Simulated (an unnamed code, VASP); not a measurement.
**H24C176N (C(110) slab, H on the bottom face, stepped) in two plane-wave programs**

Aim: how closely do two programs agree when they are given the same cell, functional and k mesh? Of the first pair: The structure shown is the start of the unnamed-code relaxation below; VASP solves that cell, so the two are compared at the walk's first step.

Calculated with the unnamed code; plane waves, with VASP 6.6.1 beside it; PBE with D3(BJ).

## (1) Set-up

The cell holds 201 atoms: 176 C, 1 N and 24 H. Its edges and angles: a = 10.089 Å, b = 10.701 Å, c = 19.718 Å, α = 90.0°, β = 90.0°, γ = 90.0°. It derives from C (diamond-structure). As first built, before any earlier steps moved the atoms or strained the cell (in the runner's words): diamond-structure C (a = 3.567 A), (110) slab of 8 atomic planes, 4 x 3 surface cells, H on the broken bonds of the bottom face; the top repeat layer removed from half of the cell (two steps); displaced by a Gaussian of 0.02 A. Vacuum lies along c. Nearest the centre at fractional (0.378, 0.846, 0.679): N177 at 0.00 Å, C132 at 1.50 Å, C162 at 1.52 Å, C161 at 1.53 Å, C160 at 1.54 Å, C29 at 2.38 Å, C55 at 2.40 Å, C133 at 2.46 Å.

## (2) the unnamed code: relaxation, PBE with D3(BJ)

The unnamed code runs on its default PAW (the set named soft_2) files.

The two programs are compared at the cell with which this relaxation starts, whose forces are those of its first step.

The input, input.yaml:

```yaml
crystal:
  lattice:
    - [10.089, 0.0, 0.0]
    - [0.0, 10.701, 0.0]
    - [0.0, 0.0, 19.71786]
  atoms:
    - { symbol: C, position: [0.87196, 0.17091, 0.29943] }
    - { symbol: C, position: [0.00066, 0.08152, 0.29845] }
    - { symbol: C, position: [0.99986, 0.00074, 0.3615] }
    - { symbol: C, position: [0.87519, 0.25202, 0.36223] }
    - { symbol: C, position: [0.87451, 0.16757, 0.42609] }
    - { symbol: C, position: [0.99934, 0.0848, 0.42528] }
    - { symbol: C, position: [0.99955, 0.0013, 0.48915] }
    - { symbol: C, position: [0.87454, 0.25068, 0.49062] }
    - { symbol: C, position: [0.87509, 0.16549, 0.55487] }
    - { symbol: C, position: [0.99985, 0.08506, 0.55298] }
    - { symbol: C, position: [0.00284, 0.0012, 0.61623] }
    - { symbol: C, position: [0.87887, 0.24839, 0.62213] }
    - { symbol: C, position: [0.8787, 0.14907, 0.679] }
    - { symbol: C, position: [0.01458, 0.07943, 0.68166] }
    - { symbol: C, position: [0.12383, 0.1692, 0.29813] }
    - { symbol: C, position: [0.25214, 0.08503, 0.29974] }
    - { symbol: C, position: [0.25022, 0.00113, 0.36155] }
    - { symbol: C, position: [0.1247, 0.25326, 0.36122] }
    - { symbol: C, position: [0.12447, 0.16862, 0.42465] }
    - { symbol: C, position: [0.24985, 0.08506, 0.4247] }
    - { symbol: C, position: [0.24989, 0.00196, 0.48777] }
    - { symbol: C, position: [0.12467, 0.25218, 0.48808] }
    - { symbol: C, position: [0.12536, 0.16945, 0.5513] }
    - { symbol: C, position: [0.25004, 0.08723, 0.55051] }
    - { symbol: C, position: [0.25042, 0.00814, 0.61333] }
    - { symbol: C, position: [0.12643, 0.25562, 0.61353] }
    - { symbol: C, position: [0.12307, 0.17922, 0.67952] }
    - { symbol: C, position: [0.25119, 0.1072, 0.6799] }
    - { symbol: C, position: [0.24945, 0.00758, 0.73015] }
    - { symbol: C, position: [0.12121, 0.28892, 0.72846] }
[... 130 lines left out ...]
    - { symbol: "N", position: [0.37773, 0.846, 0.67949] }
[... 8 lines left out ...]
    - { symbol: C, position: [0.75006, 0.66667, 0.49053] }
    - { symbol: C, position: [0.6255, 0.91722, 0.49057] }
    - { symbol: C, position: [0.62502, 0.83214, 0.55484] }
    - { symbol: C, position: [0.74987, 0.74856, 0.55549] }
    - { symbol: C, position: [0.74969, 0.65718, 0.62322] }
    - { symbol: C, position: [0.62138, 0.91507, 0.62203] }
    - { symbol: C, position: [0.62168, 0.81589, 0.67892] }
    - { symbol: C, position: [0.74983, 0.7559, 0.67755] }
    - { symbol: H, position: [0.87351, 0.22262, 0.2541] }
    - { symbol: H, position: [0.00274, 0.02634, 0.2536] }
    - { symbol: H, position: [0.12151, 0.2256, 0.25277] }
    - { symbol: H, position: [0.25425, 0.02697, 0.2527] }
    - { symbol: H, position: [0.87621, 0.55895, 0.25271] }
    - { symbol: H, position: [0.9973, 0.36039, 0.25263] }
    - { symbol: H, position: [0.37429, 0.2256, 0.25217] }
    - { symbol: H, position: [0.50362, 0.0232, 0.25294] }
    - { symbol: H, position: [0.12158, 0.55817, 0.25246] }
    - { symbol: H, position: [0.25027, 0.35799, 0.25522] }
    - { symbol: H, position: [0.87624, 0.89166, 0.25358] }
    - { symbol: H, position: [0.00078, 0.69137, 0.25361] }
    - { symbol: H, position: [0.62397, 0.22529, 0.2525] }
    - { symbol: H, position: [0.74884, 0.02714, 0.2549] }
    - { symbol: H, position: [0.37699, 0.56202, 0.2537] }
    - { symbol: H, position: [0.49927, 0.3574, 0.25477] }
    - { symbol: H, position: [0.12735, 0.89309, 0.25089] }
    - { symbol: H, position: [0.25066, 0.69458, 0.25214] }
    - { symbol: H, position: [0.62267, 0.56018, 0.2534] }
    - { symbol: H, position: [0.74932, 0.35891, 0.25302] }
    - { symbol: H, position: [0.37588, 0.89258, 0.25126] }
    - { symbol: H, position: [0.50048, 0.69209, 0.25327] }
    - { symbol: H, position: [0.62699, 0.8922, 0.25336] }
    - { symbol: H, position: [0.74957, 0.6925, 0.25478] }
kpoints:
  mp_grid: { grid: [1, 1, 1] }
hamiltonian:
  xc: pbe
  dispersion: d3bj
scf:
  occupations: { method: fermi_dirac, width: 0.05 }
output:
  forces: true
  eigenvalues: true
relax:
  f_tol: 0.05
  max_steps: 90
  constraints:
    - { sites: [0, 1, 14, 15, 30, 31, 32, 44, 45, 46, 47, 59, 60, 61, 62, 75, 76, 78, 89, 90, 91, 92, 103, 104, 105, 118, 119, 120, 134, 135, 136, 148, 149, 163, 164, 165, 177, 178, 179, 180, 181, 182, 183, 184, 185, 186, 187, 188, 189, 190, 191, 192, 193, 194, 195, 196, 197, 198, 199, 200], fix: xyz }
```

Run with:

```
$ dft run input.yaml --threads 8 --pin off --max-ram 15872MiB --backend cpu --events-out ev --progress --plain --runs-dir out
```

Numbers of over 12 decimals in the logs are rounded to 6 here.

The log of the run:

```text
Engine: dft, aarch64-unknown-linux-gnu
Pseudopotentials: kind: paw
Pseudopotential: C, paw, valence charge 4, recommended cutoff 420 eV (normal), C.paw
Pseudopotential: N, paw, valence charge 5, recommended cutoff 420 eV (normal), N.paw
Pseudopotential: H, paw, valence charge 1, recommended cutoff 420 eV (normal), H.paw
Functional definition: PBE
  parameter kappa = 0.804
  parameter beta = 0.066725
  exchange = pbe_x(kappa = kappa, mu = beta*pi^2/3)
  correlation = pbe_c(beta = beta)
Crystal: 201 atoms, lattice volume = 2128.787 Å³
Basis set: ecut = 420 eV, 41567 PW (Γ), exchange–correlation on 144×144×270 points (8 copies of the dense FFT grid, shifted against one another)
Bands: 568, of which v1, the nominal top of the filled ones, is band 367 counted from 1 (366 counted from 0)
Symmetry: 1 space group operations
Space group: P1 (ITA 1), of the structure as read, at distance tolerance 1.3e-4 Å
k-points: 1
Non-local potential: C, projectors of the file, l = 0: 2, l = 1: 2, l = 2: 1
Non-local potential: N, projectors of the file, l = 0: 2, l = 1: 2, l = 2: 1
Non-local potential: H, projectors of the file, l = 0: 2, l = 1: 1
PAW form: soft (Blöchl's): semilocal exchange-correlation on the pseudo side does not see the compensation charge
PAW one-centre angular grid: C, 110 points (default); XC on 64 Gauss nodes
PAW one-centre angular grid: N, 110 points (default); XC on 64 Gauss nodes
PAW one-centre angular grid: H, 110 points (default); XC on 64 Gauss nodes
Initial density: superposition of atomic densities (neutral atoms: chi_scale 0, normalization atom), corrected by the library's trained network
Initial wavefunctions: pseudopotential atomic-orbital guess
Functional: x = pbe(κ = 0.804, μ = 0.219515), c = pbe(β = 0.066725)
SCF iter   1: F=—  HF=-44899.227060 eV  |F-HF|=—  |Δ(HF+E_count)|=         —  Δρ=1.13e-2  dr2=1.41e1  ethr=1.77e-3  ⟨swp⟩=7.0  Hψ=2955  notcnv=0  defer=165
preconditioner: auto → LDOS  [metal: Δε(μ)=0.125 eV  Ē_g=15.997 eV  σ=0.050 eV  W_gap=0.45  n_scr=426 (ndim 8)  ℏωp=21.8 eV  f_vac=0.426  D(μ)=20.76/eV (n_scr^D=76)  β→1.0]
SCF iter   2: F=—  HF=-44898.815609 eV  |F-HF|=—  |Δ(HF+E_count)|=   4.11e-1  Δρ=1.40e-2  dr2=6.97e0  ethr=1.77e-3  ⟨swp⟩=3.0  Hψ=767  notcnv=0  defer=193
SCF iter   3: F=—  HF=-44897.835053 eV  |F-HF|=—  |Δ(HF+E_count)|=   9.81e-1  Δρ=3.60e-3  dr2=6.67e-1  ethr=9.51e-4  ⟨swp⟩=3.0  Hψ=758  notcnv=0  defer=192
SCF iter   4: F=—  HF=-44897.784845 eV  |F-HF|=—  |Δ(HF+E_count)|=   5.02e-2  Δρ=2.26e-3  dr2=2.41e-1  ethr=9.10e-5  ⟨swp⟩=2.0  Hψ=663  notcnv=0  defer=192
SCF iter   5: F=—  HF=-44897.755378 eV  |F-HF|=—  |Δ(HF+E_count)|=   2.95e-2  Δρ=1.65e-3  dr2=1.50e-1  ethr=3.28e-5  ⟨swp⟩=2.0  Hψ=694  notcnv=0  defer=192
SCF iter   6: F=—  HF=-44897.739288 eV  |F-HF|=—  |Δ(HF+E_count)|=   1.61e-2  Δρ=9.63e-4  dr2=3.02e-2  ethr=2.04e-5  ⟨swp⟩=2.0  Hψ=669  notcnv=0  defer=192
SCF iter   7: F=—  HF=-44897.741031 eV  |F-HF|=—  |Δ(HF+E_count)|=   1.74e-3  Δρ=4.34e-4  dr2=4.58e-3  ethr=4.12e-6  ⟨swp⟩=2.0  Hψ=709  notcnv=0  defer=192
SCF iter   8: F=—  HF=-44897.741146 eV  |F-HF|=—  |Δ(HF+E_count)|=   1.16e-4  Δρ=1.89e-4  dr2=1.36e-3  ethr=6.25e-7  ⟨swp⟩=3.0  Hψ=630  notcnv=0  defer=192
SCF iter   9: F=—  HF=-44897.741181 eV  |F-HF|=—  |Δ(HF+E_count)|=   3.50e-5  Δρ=8.24e-5  dr2=1.95e-4  ethr=1.86e-7  ⟨swp⟩=2.0  Hψ=582  notcnv=0  defer=192
SCF iter  10: F=-44897.741174 eV  HF=-44897.741191 eV  |F-HF|=1.67e-5  |Δ(HF+E_count)|=   9.71e-6  Δρ=4.19e-5  dr2=4.70e-5  ethr=8.53e-9  ⟨swp⟩=28.0  Hψ=5732  notcnv=0
SCF 1 converged in 10 iterations: F = -44897.741174 eV  dr2 = 4.70e-5
  greatest PAW one-centre occupation: 0.781 electrons in one spin orbital (limit 2), on the N atom at site 160 (counted from 0), in its partial waves of l = 0
relax step   1: F+E_penalty+E_count = -44897.74117430 eV  Δ(F+E_penalty+E_count) = +0.000e0 eV  max|allowed force component| = 7.538e-1 eV/Å  Δτ_max = 0.0000 Å  (10 SCF iters, dr2 threshold 6.25e-5 eV, accepted)
Initial density: handed on by an earlier stage of this run
Initial wavefunctions: those handed on with the density
iter 1 solved again at ethr=1.28e-5 eV; its pass at ethr=3.10e-3 eV (dr2=9.38e-2 eV) is discarded
SCF iter   1: F=—  HF=-44897.841989 eV  |F-HF|=—  |Δ(HF+E_count)|=         —  Δρ=1.97e-3  dr2=9.40e-2  ethr=1.28e-5  ⟨swp⟩=2.0  Hψ=1533  notcnv=0  defer=192
preconditioner: auto → LDOS  [insulator: Δε(μ)=0.295 eV  Ē_g=15.969 eV  σ=0.050 eV  W_gap=0.51  n_scr=426 (ndim 8)  ℏωp=21.8 eV  f_vac=0.429  D(μ)=10.94/eV (n_scr^D=38)  ε∞_Penn≈2.9  β→1.0]
SCF iter   2: F=—  HF=-44897.847625 eV  |F-HF|=—  |Δ(HF+E_count)|=   5.64e-3  Δρ=1.84e-3  dr2=1.27e-1  ethr=1.28e-5  ⟨swp⟩=3.0  Hψ=760  notcnv=0  defer=192
SCF iter   3: F=—  HF=-44897.828782 eV  |F-HF|=—  |Δ(HF+E_count)|=   1.88e-2  Δρ=5.16e-4  dr2=1.01e-2  ethr=1.28e-5  ⟨swp⟩=3.0  Hψ=752  notcnv=0  defer=192
[...]
- { symbol: C, position: [0.878095, 0.815678, 0.679675] }
    - { symbol: C, position: [0.016657, 0.745023, 0.681893] }
    - { symbol: C, position: [0.6245, 0.166570, 0.296890] }
    - { symbol: C, position: [0.74995, 0.081840, 0.298820] }
    - { symbol: C, position: [0.74733, 0.00182, 0.362050] }
    - { symbol: C, position: [0.6245, 0.25176, 0.361570] }
    - { symbol: C, position: [0.624711, 0.167773, 0.425950] }
    - { symbol: C, position: [0.749197, 0.084700, 0.426299] }
    - { symbol: C, position: [0.749829, 0.000166204, 0.490845] }
    - { symbol: C, position: [0.625229, 0.250527, 0.490669] }
    - { symbol: C, position: [0.624923, 0.165276, 0.555149] }
    - { symbol: C, position: [0.749877, 0.081589, 0.555907] }
    - { symbol: C, position: [0.749816, 0.989921, 0.623905] }
    - { symbol: C, position: [0.621073, 0.247488, 0.622450] }
    - { symbol: C, position: [0.621818, 0.147817, 0.679689] }
    - { symbol: C, position: [0.749924, 0.088488, 0.678186] }
    - { symbol: C, position: [0.37227, 0.50115, 0.299010] }
    - { symbol: C, position: [0.498600, 0.416280, 0.299800] }
    - { symbol: C, position: [0.49842, 0.334380, 0.361020] }
    - { symbol: C, position: [0.375452, 0.584509, 0.361789] }
    - { symbol: C, position: [0.375747, 0.501394, 0.425226] }
    - { symbol: C, position: [0.500354, 0.417520, 0.425457] }
    - { symbol: C, position: [0.500510, 0.334381, 0.489247] }
    - { symbol: C, position: [0.375592, 0.585282, 0.488105] }
[...]
- { symbol: N, position: [0.377203, 0.847695, 0.677357] }
[...]
- { symbol: C, position: [0.750150, 0.666622, 0.490691] }
    - { symbol: C, position: [0.625614, 0.917189, 0.490494] }
    - { symbol: C, position: [0.625285, 0.832303, 0.554795] }
    - { symbol: C, position: [0.750043, 0.748595, 0.555722] }
    - { symbol: C, position: [0.749804, 0.657633, 0.623883] }
    - { symbol: C, position: [0.620802, 0.913564, 0.621882] }
    - { symbol: C, position: [0.620163, 0.816631, 0.680197] }
    - { symbol: C, position: [0.749066, 0.756243, 0.678459] }
    - { symbol: H, position: [0.87351, 0.222620, 0.254100] }
    - { symbol: H, position: [0.00274, 0.026340, 0.253600] }
    - { symbol: H, position: [0.12151, 0.225600, 0.25277] }
    - { symbol: H, position: [0.25425, 0.026970, 0.252700] }
    - { symbol: H, position: [0.87621, 0.55895, 0.252710] }
    - { symbol: H, position: [0.9973, 0.360390, 0.252630] }
    - { symbol: H, position: [0.37429, 0.225600, 0.252170] }
    - { symbol: H, position: [0.50362, 0.023200, 0.252940] }
    - { symbol: H, position: [0.121580, 0.558170, 0.252460] }
    - { symbol: H, position: [0.25027, 0.357990, 0.25522] }
    - { symbol: H, position: [0.876240, 0.89166, 0.25358] }
    - { symbol: H, position: [0.00078, 0.691370, 0.253610] }
    - { symbol: H, position: [0.62397, 0.225290, 0.252500] }
    - { symbol: H, position: [0.74884, 0.027140, 0.2549] }
    - { symbol: H, position: [0.376990, 0.562020, 0.2537] }
    - { symbol: H, position: [0.49927, 0.357400, 0.25477] }
    - { symbol: H, position: [0.12735, 0.893090, 0.250890] }
    - { symbol: H, position: [0.25066, 0.69458, 0.25214] }
    - { symbol: H, position: [0.622670, 0.56018, 0.2534] }
    - { symbol: H, position: [0.74932, 0.358910, 0.253020] }
    - { symbol: H, position: [0.37588, 0.892580, 0.251260] }
    - { symbol: H, position: [0.50048, 0.69209, 0.25327] }
    - { symbol: H, position: [0.62699, 0.892200, 0.253360] }
    - { symbol: H, position: [0.74957, 0.692500, 0.254780] }
```

It took 3.2 min on 8 threads of Arm Neoverse V1, shared host; peak memory 3.2 GiB.

## (3) VASP: single point, PBE with D3(BJ), start cell, pair 1

The same cell, functional, mesh and smearing now go to VASP, with its own data sets.

Lines of VASP's logs that name or quote its potential files are left out.

The input, INCAR:

```
SYSTEM = H24C176N
PREC = Accurate
ENCUT = 520
EDIFF = 1E-06
NELM = 120
ISMEAR = -1
SIGMA = 0.05
LREAL = Auto
ALGO = Normal
GGA = PE
IVDW = 12
NBANDS = 512
LORBIT = 11
LWAVE = .FALSE.
LCHARG = .FALSE.
ISIF = 2
LASPH = .TRUE.
GGA_COMPAT = .FALSE.
NCORE = 4
```

The input, POSCAR:

```
H24C176N
1.0
   10.0890000000      0.0000000000      0.0000000000
    0.0000000000     10.7010000000      0.0000000000
    0.0000000000      0.0000000000     19.7178600000
C N H
176 1 24
Direct
    0.8719595599      0.1709092608      0.2994290455
    0.0006640896      0.0815157462      0.2984502375
[... 8 atom lines left out ...]
    0.0028446823      0.0011961499      0.6162281302
[... 9 atom lines left out ...]
    0.2498860145      0.0019624334      0.4877709853
[... 2 atom lines left out ...]
    0.2500446030      0.0872254929      0.5505110595
    0.2504212509      0.0081394262      0.6133322785
[... 1 atom line left out ...]
    0.1230746357      0.1792168956      0.6795210028
    0.2511943701      0.1071955892      0.6799013686
    0.2494498959      0.0075787310      0.7301502293
[... 21 atom lines left out ...]
    0.5004856775      0.0009905616      0.4893076632
[... 1 atom line left out ...]
    0.3746952126      0.1691991403      0.5510993587
    0.5003072653      0.0848331932      0.5529910447
    0.4976509069      0.0010279413      0.6164411351
[... 1 atom line left out ...]
    0.3794330459      0.1796280721      0.6793485703
    0.4881157697      0.0808242220      0.6809917506
[... 12 atom lines left out ...]
    0.1261671127      0.5888328194      0.6133677793
    0.1211418376      0.5128773012      0.6796376483
[... 2 atom lines left out ...]
    0.1169491525      0.6253714606      0.7273203076
[... 13 atom lines left out ...]
    0.0133709981      0.7465283618      0.6814279034
[... 10 atom lines left out ...]
    0.7501338091      0.9903466966      0.6233282922
[... 1 atom line left out ...]
    0.6225691347      0.1497523596      0.6786385541
[... 12 atom lines left out ...]
    0.3735057984      0.5887580600      0.6133779224
    0.3776191892      0.5129333707      0.6794601443
[... 1 atom line left out ...]
    0.3822876400      0.6251471825      0.7273304507
[... 8 atom lines left out ...]
    0.1253642581      0.8360620503      0.5511703603
    0.2500446030      0.7540136436      0.5506175619
    0.2497868966      0.6749182319      0.6134184947
    0.1264248191      0.9221568078      0.6131902752
    0.1215085737      0.8463975329      0.6793485703
    0.2495688373      0.7740398094      0.6798912255
    0.2495787491      0.6744603308      0.7301603724
    0.1163048865      0.9592467994      0.7269196556
[... 11 atom lines left out ...]
    0.6210427198      0.5816091954      0.6220502631
[... 8 atom lines left out ...]
    0.5006839132      0.6676105037      0.4893380925
    0.3753989494      0.9186337725      0.4881513511
    0.3747645951      0.8359872909      0.5513377212
    0.5003270889      0.7515559294      0.5530620463
    0.4972247002      0.6677039529      0.6163904197
    0.3738824462      0.9221474629      0.6134083516
    0.4861334126      0.7463975329      0.6815699067
    0.3808999901      0.9566769461      0.7279593222
[... 8 atom lines left out ...]
    0.6250173456      0.8321371834      0.5548421583
[... 1 atom line left out ...]
    0.7496877788      0.6571815718      0.6232217898
    0.6213797205      0.9150733576      0.6220299769
    0.6216770740      0.8158863658      0.6789174890
    0.7498265438      0.7559013176      0.6775481721
    0.3777282189      0.8459957013      0.6794905735
[... 23 atom lines left out ...]
    0.7495688373      0.6924960284      0.2547791697
```

The input, KPOINTS:

```
Automatic mesh
0
Gamma
1 1 1
0 0 0
```

Potentials, in the order of the species: C, N and H (PBE family, release 64).

Run with:

```
$ mpirun -np 16 vasp_gam
```

The log of the run:

```text
[banner, memory and clock lines left out]
running   16 mpi-ranks, on    1 nodes
[...]
LDA part: xc-table for (Slater+PW92), standard interpolation
 POSCAR, INCAR and KPOINTS ok, starting setup
[...]
entering main loop
       N       E                     dE             d eps       ncg     rms          rms(c)
DAV:   1     0.687344354637E+04    0.68734E+04   -0.40158E+05  1024   0.138E+03
DAV:   2    -0.913659297683E+03   -0.77871E+04   -0.73603E+04  1416   0.342E+02
DAV:   3    -0.169497576368E+04   -0.78132E+03   -0.76986E+03  1288   0.110E+02
DAV:   4    -0.172243826390E+04   -0.27463E+02   -0.27326E+02  1384   0.221E+01
[...]
DAV:  30    -0.165080237618E+04   -0.26102E-05   -0.17214E-07   848   0.488E-04    0.463E-04
DAV:  31    -0.165080237788E+04   -0.17017E-05   -0.12105E-07   872   0.404E-04    0.126E-04
DAV:  32    -0.165080237829E+04   -0.41461E-06   -0.35533E-08   848   0.245E-04
   1 F= -.16806969E+04 E0= -.16806573E+04  d E =-.792826E-01
```

Parts of OUTCAR (step 3):

```text
  FREE ENERGIE OF THE ION-ELECTRON SYSTEM (eV)
  ---------------------------------------------------
  free  energy   TOTEN  =     -1680.6969465584 eV

  energy  without entropy=    -1680.6176639914  energy(sigma->0) =    -1680.65730527
```

This run has no spin polarisation. Its electron count is odd, so without a moment it is a metal by construction.

## (4) Comparison

Known differences besides the potentials themselves: the cutoff is 420 eV in the unnamed code and 520 eV in VASP (PREC = Accurate, projectors in real space). Total energies have different zeros and are not compared.

Forces on 10 of the 201 atoms, those with the largest forces and the largest differences (eV/Å; atoms numbered as in POSCAR):

```
atom         unnamed x, y, z            VASP x, y, z
  C1    1.180, -3.834, 0.752    1.189, -3.844, 0.736
  C2    -0.516, 3.248, 0.972    -0.528, 3.253, 0.967
 C29  -0.603, -0.639, -0.147  -0.602, -0.627, -0.098
 C59     0.040, 0.115, 0.059     0.092, 0.118, 0.076
 C60    -2.249, 1.326, 0.501    -2.269, 1.334, 0.500
 C75    0.005, 0.353, -0.018    -0.044, 0.353, 0.003
 C76   1.288, -1.058, -1.933   1.297, -1.060, -1.927
 C91    -0.515, 3.386, 1.323    -0.510, 3.376, 1.316
C150    -0.834, 2.331, 0.683    -0.851, 2.326, 0.671
C164    -0.756, 2.433, 1.549    -0.767, 2.434, 1.528
```

The forces differ by 11 meV/Å r.m.s., which is 2.1 % of the r.m.s. force of 0.513 eV/Å (both taken over all components). Where the cell holds vacuum, a pressure given here is an average over it and none of the material.

## (5) the unnamed code: relaxation, PBE with D3(BJ)

This run makes the geometry at which the two programs are then compared.

The structure compared here is the end of the unnamed-code relaxation.

This is the run of step 2 again, met here at its other cell.

(Continued in part 2 of 2.)

[Lines on the potential files, build, host, timing and source positions are cut from VASP's logs without a mark.]

[Logs are printed without paths, hosts, clocks, repeated set-up lines and the standing remarks that a program may print on its own settings, such as how far it seeks lower states.]

[Hosts, paths, dates, database ids (printed as entryN), source tags and the programs' standing remarks are cut or masked in the printed files.]

[VASP runs that did not converge can be left out without a line of their own.]
